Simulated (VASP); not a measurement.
OSZICAR of a VASP run on GdNi5 (space group P6/mmm):

**OSZICAR**
```
...
DAV:  56    -0.445997718054E+02    0.70547E-03   -0.85742E-04  4652   0.451E-01    0.122E+00
DAV:  57    -0.445998987278E+02   -0.12692E-03   -0.15162E-04  5072   0.106E-01    0.117E+00
DAV:  58    -0.445999857264E+02   -0.86999E-04   -0.37720E-05  5398   0.167E-01    0.125E+00
DAV:  59    -0.446001445895E+02   -0.15886E-03   -0.13788E-04  5200   0.246E-01    0.123E+00
DAV:  60    -0.446007746450E+02   -0.63006E-03   -0.99788E-04  4713   0.510E-01    0.102E+00
DAV:  61    -0.446007964998E+02   -0.21855E-04   -0.33283E-04  6034   0.319E-01    0.905E-01
DAV:  62    -0.446009821172E+02   -0.18562E-03   -0.15667E-04  5382   0.113E-01    0.722E-01
DAV:  63    -0.446011449027E+02   -0.16279E-03   -0.12003E-04  5205   0.101E-01    0.623E-01
DAV:  64    -0.446012859018E+02   -0.14100E-03   -0.10666E-04  5251   0.918E-02    0.528E-01
DAV:  65    -0.446014420318E+02   -0.15613E-03   -0.15540E-04  5107   0.117E-01    0.422E-01
DAV:  66    -0.446015780322E+02   -0.13600E-03   -0.21386E-04  5192   0.140E-01    0.340E-01
DAV:  67    -0.446016159998E+02   -0.37968E-04   -0.76476E-05  5474   0.516E-02    0.296E-01
DAV:  68    -0.446016233257E+02   -0.73258E-05   -0.62144E-06  4481   0.128E-02    0.278E-01
DAV:  69    -0.446016281121E+02   -0.47865E-05   -0.46683E-07  2052   0.731E-03    0.272E-01
DAV:  70    -0.446016375409E+02   -0.94288E-05   -0.19204E-06  2412   0.127E-02    0.251E-01
DAV:  71    -0.446016463004E+02   -0.87595E-05   -0.27551E-06  2771   0.136E-02    0.219E-01
DAV:  72    -0.446016553539E+02   -0.90535E-05   -0.27967E-06  2883   0.132E-02    0.192E-01
DAV:  73    -0.446016526825E+02    0.26714E-05   -0.79728E-07  2058   0.966E-03    0.196E-01
DAV:  74    -0.446016521573E+02    0.52521E-06   -0.16520E-07  1991   0.267E-03
   1 F= -.44601652E+02 E0= -.44478333E+02  d E =-.446017E+02  mag=     6.0723
       N       E                     dE             d eps       ncg     rms          rms(c)
DAV:   1    -0.594808977169E+02   -0.14879E+02   -0.13460E+02  5670   0.136E+02    0.970E+01
DAV:   2    -0.521960548652E+02    0.72848E+01   -0.12736E+02  4201   0.179E+02    0.178E+02
DAV:   3    -0.495033053213E+02    0.26927E+01   -0.11182E+01  5252   0.297E+01    0.919E+01
DAV:   4    -0.498198101287E+02   -0.31650E+00   -0.24494E+01  5659   0.113E+02    0.660E+01
DAV:   5    -0.717933438262E+02   -0.21974E+02   -0.41131E+01  5579   0.107E+02    0.111E+02
DAV:   6    -0.416279265031E+02    0.30165E+02   -0.13065E+01  5744   0.985E+01    0.451E+01
DAV:   7    -0.436021557363E+02   -0.19742E+01   -0.47002E+00  6245   0.316E+01    0.601E+01
DAV:   8    -0.441431149160E+02   -0.54096E+00   -0.41129E-01  6650   0.100E+01    0.567E+01
DAV:   9    -0.443968032280E+02   -0.25369E+00   -0.13523E-01  6096   0.809E+00    0.538E+01
DAV:  10    -0.447392829451E+02   -0.34248E+00   -0.87742E-02  6488   0.722E+00    0.482E+01
DAV:  11    -0.448490213652E+02   -0.10974E+00   -0.27784E-01  6126   0.150E+01    0.320E+01
DAV:  12    -0.447406479629E+02    0.10837E+00   -0.98350E-02  6860   0.634E+00    0.249E+01
DAV:  13    -0.447587383050E+02   -0.18090E-01   -0.21780E-02  6599   0.199E+00    0.233E+01
DAV:  14    -0.447345191829E+02    0.24219E-01   -0.26170E-02  5891   0.618E+00    0.187E+01
DAV:  15    -0.447045457058E+02    0.29973E-01   -0.26496E-02  6991   0.525E+00    0.141E+01
DAV:  16    -0.446610704548E+02    0.43475E-01   -0.24321E-02  6019   0.783E+00    0.991E+00
DAV:  17    -0.446300030967E+02    0.31067E-01   -0.39046E-02  6554   0.860E+00    0.403E+00
DAV:  18    -0.446160971125E+02    0.13906E-01   -0.39669E-02  6511   0.756E+00    0.149E+00
DAV:  19    -0.446171480436E+02   -0.10509E-02   -0.29047E-02  7414   0.306E+00    0.216E+00
DAV:  20    -0.446178657339E+02   -0.71769E-03   -0.69813E-03  5338   0.408E-01    0.171E+00
DAV:  21    -0.446180440843E+02   -0.17835E-03   -0.35620E-04  7319   0.568E-01    0.257E+00
DAV:  22    -0.446179360470E+02    0.10804E-03   -0.18219E-03  6101   0.916E-01    0.505E-01
DAV:  23    -0.446179164970E+02    0.19550E-04   -0.58979E-04  6758   0.519E-01    0.923E-01
DAV:  24    -0.446179241145E+02   -0.76174E-05   -0.13946E-04  6454   0.162E-01    0.701E-01
DAV:  25    -0.446179376614E+02   -0.13547E-04   -0.19629E-05  6470   0.768E-02    0.682E-01
DAV:  26    -0.446179246661E+02    0.12995E-04   -0.78591E-06  4773   0.567E-02    0.693E-01
DAV:  27    -0.446179236197E+02    0.10463E-05   -0.14996E-05  5436   0.132E-01    0.618E-01
DAV:  28    -0.446179251918E+02   -0.15720E-05   -0.40986E-05  6218   0.158E-01    0.213E-01
DAV:  29    -0.446179097321E+02    0.15460E-04   -0.32026E-05  5714   0.209E-01    0.315E-01
DAV:  30    -0.446179123782E+02   -0.26461E-05   -0.14744E-05  6189   0.475E-02    0.383E-01
DAV:  31    -0.446179190650E+02   -0.66868E-05   -0.29142E-06  4107   0.350E-02    0.352E-01
DAV:  32    -0.446179278986E+02   -0.88336E-05   -0.41779E-06  3517   0.389E-02    0.238E-01
DAV:  33    -0.446179338522E+02   -0.59536E-05   -0.61625E-06  4308   0.409E-02    0.151E-01
DAV:  34    -0.446179343884E+02   -0.53627E-06   -0.49966E-06  4587   0.715E-02
   2 F= -.44617934E+02 E0= -.44502036E+02  d E =-.162822E-01  mag=     6.6233
       N       E                     dE             d eps       ncg     rms          rms(c)
DAV:   1    -0.479830115761E+02   -0.33651E+01   -0.26499E+01  4842   0.755E+01    0.900E+01
DAV:   2    -0.920239904762E+02   -0.44041E+02   -0.11592E+02  5133   0.208E+02    0.135E+02
DAV:   3    -0.904901992863E+02    0.15338E+01   -0.16819E+02  5768   0.768E+01    0.168E+02
DAV:   4    -0.732787496008E+02    0.17211E+02   -0.15278E+01  5198   0.359E+01    0.109E+02
DAV:   5    -0.506159924064E+02    0.22663E+02   -0.52588E+01  5136   0.140E+02    0.531E+01
DAV:   6    -0.434292707536E+02    0.71867E+01   -0.28565E+01  5764   0.928E+01    0.454E+01
DAV:   7    -0.442334374594E+02   -0.80417E+00   -0.35579E+00  5370   0.228E+01    0.386E+01
DAV:   8    -0.446568095631E+02   -0.42337E+00   -0.80172E-01  6174   0.120E+01    0.393E+01
DAV:   9    -0.445917032682E+02    0.65106E-01   -0.10915E-01  6359   0.352E+00    0.443E+01
DAV:  10    -0.449178128803E+02   -0.32611E+00   -0.24587E-01  5275   0.207E+01    0.311E+01
DAV:  11    -0.448478561112E+02    0.69957E-01   -0.32334E-01  6276   0.243E+01    0.179E+01
DAV:  12    -0.447371683838E+02    0.11069E+00   -0.18862E-01  5838   0.149E+01    0.987E+00
DAV:  13    -0.447434849607E+02   -0.63166E-02   -0.93660E-02  6059   0.229E+00    0.947E+00
DAV:  14    -0.447348906306E+02    0.85943E-02   -0.88029E-03  6134   0.207E+00    0.973E+00
DAV:  15    -0.447105766937E+02    0.24314E-01   -0.21172E-02  5735   0.589E+00    0.770E+00
DAV:  16    -0.447222188550E+02   -0.11642E-01   -0.94568E-02  5777   0.973E+00    0.312E+00
DAV:  17    -0.447475801333E+02   -0.25361E-01   -0.42781E-02  7030   0.362E+00    0.349E+00
DAV:  18    -0.447255818537E+02    0.21998E-01   -0.18019E-02  6190   0.333E+00    0.177E+00
DAV:  19    -0.447254319261E+02    0.14993E-03   -0.43669E-03  6369   0.962E-01    0.157E+00
DAV:  20    -0.447281742872E+02   -0.27424E-02   -0.12654E-03  6505   0.787E-01    0.136E+00
DAV:  21    -0.447214777342E+02    0.66966E-02   -0.14177E-03  5733   0.115E+00    0.131E+00
DAV:  22    -0.447201901130E+02    0.12876E-02   -0.35771E-04  6824   0.284E-01    0.129E+00
DAV:  23    -0.447182251537E+02    0.19650E-02   -0.15535E-04  6071   0.370E-01    0.124E+00
DAV:  24    -0.447128080552E+02    0.54171E-02   -0.22956E-03  5726   0.162E+00    0.932E-01
DAV:  25    -0.447123587355E+02    0.44932E-03   -0.77312E-04  6121   0.210E-01    0.793E-01
DAV:  26    -0.447121439024E+02    0.21483E-03   -0.56344E-05  7564   0.844E-02    0.786E-01
DAV:  27    -0.447120224951E+02    0.12141E-03   -0.17355E-05  6041   0.374E-02    0.783E-01
DAV:  28    -0.447120611751E+02   -0.38680E-04   -0.89454E-06  5244   0.239E-02    0.784E-01
DAV:  29    -0.447108651764E+02    0.11960E-02   -0.20904E-04  5653   0.500E-01    0.706E-01
DAV:  30    -0.447086246503E+02    0.22405E-02   -0.12525E-03  5890   0.112E+00    0.849E-01
DAV:  31    -0.447079791391E+02    0.64551E-03   -0.57048E-04  7024   0.405E-01    0.654E-01
DAV:  32    -0.447079758170E+02    0.33221E-05   -0.16584E-04  6724   0.208E-01    0.631E-01
DAV:  33    -0.447071870548E+02    0.78876E-03   -0.35594E-04  5835   0.623E-01    0.780E-01
DAV:  34    -0.447067008805E+02    0.48617E-03   -0.39282E-04  6439   0.527E-01    0.603E-01
DAV:  35    -0.447065503523E+02    0.15053E-03   -0.20501E-04  7558   0.233E-01    0.331E-01
DAV:  36    -0.447063219532E+02    0.22840E-03   -0.20249E-04  5980   0.449E-01    0.334E-01
DAV:  37    -0.447062744770E+02    0.47476E-04   -0.16819E-04  7392   0.228E-01    0.136E-01
DAV:  38    -0.447062565077E+02    0.17969E-04   -0.64791E-05  7338   0.135E-01    0.122E-01
DAV:  39    -0.447062445673E+02    0.11940E-04   -0.19061E-05  5319   0.128E-01    0.830E-02
DAV:  40    -0.447062442233E+02    0.34407E-06   -0.21305E-05  6868   0.524E-02    0.699E-02
DAV:  41    -0.447062451163E+02   -0.89299E-06   -0.62277E-06  4722   0.479E-02
   3 F= -.44706245E+02 E0= -.44586237E+02  d E =-.104593E+00  mag=     6.3515
       N       E                     dE             d eps       ncg     rms          rms(c)
DAV:   1    -0.447077912786E+02   -0.15471E-02   -0.14061E-02  4947   0.163E+00    0.133E+00
DAV:   2    -0.447079480063E+02   -0.15673E-03   -0.13469E-02  4411   0.130E+00    0.117E+00
DAV:   3    -0.447068065103E+02    0.11415E-02   -0.83543E-03  5529   0.200E+00    0.919E-01
DAV:   4    -0.447065564859E+02    0.25002E-03   -0.38660E-03  4881   0.141E+00    0.435E-01
DAV:   5    -0.447064330269E+02    0.12346E-03   -0.18323E-03  4734   0.934E-01    0.284E-01
DAV:   6    -0.447062365823E+02    0.19644E-03   -0.45412E-04  5512   0.500E-01    0.383E-01
DAV:   7    -0.447062303974E+02    0.61849E-05   -0.77380E-05  5587   0.725E-02    0.154E-01
DAV:   8    -0.447062268642E+02    0.35332E-05   -0.10389E-05  5792   0.561E-02    0.345E-02
DAV:   9    -0.447062261486E+02    0.71558E-06   -0.13538E-06  3503   0.243E-02
   4 F= -.44706226E+02 E0= -.44586384E+02  d E =-.104574E+00  mag=     6.3562
```

Q: Which electronic solver shows in the log?

A: It is blocked Davidson (ALGO = Normal, or the opening steps of other solvers). The INCAR had ALGO = Normal.

Q: How was spin treated?

A: Collinear spin (ISPIN = 2): the summary line carries one mag value, 6.36 μB in the cell.

Q: Can the final energy be trusted as converged?

A: The calculation finished and met its thresholds. It stopped with EDIFF = 1E-6, NELM = 100, NSW = 50 and EDIFFG = -0.01 after 4 ionic steps (PBEsol GGA, plane waves, VASP's PBE PAW potentials (set 64)). At this cut-off the stress carries a Pulay error, which pulls relaxed volumes low. Energy and stress use the plane-wave basis of the starting cell.

The structure comes from a measured GdNi5 entry of the Crystallography Open Database, whose conditions weren't checked. This run relaxes it. Symmetry was kept, so distortions that lower it aren't found. The k-mesh is coarse (spacing up to 0.30 per Å, 2π included), so the numbers may not be converged in it. The run is one of a series of settings (EDIFFG = -0.01, IBRION = 2, ISIF = 3, NSW = 50 against the base run), some of them coarse on purpose.
